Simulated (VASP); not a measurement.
Shape and ions are relaxed at each volume.

Energy against volume of MgB2 (AlB2 type). Level of theory: SCAN meta-GGA, VASP's PBE PAW potentials (set 64) (plane waves; VASP).

```csv
V (Å³/atom),E (eV/atom)
8.875,-6.77857
9.158,-6.79276
9.441,-6.79818
9.724,-6.79550
10.008,-6.78574
```

Problem. Fit a third-order Birch-Murnaghan equation of state.

Solution. 
* **volume per atom**: 9.48 Å^3/atom
* **bulk modulus**: 1480 kbar
* **pressure derivative of the bulk modulus**: 2.58

The compound is MgB2 in the AlB2 type structure. It was relaxed first.
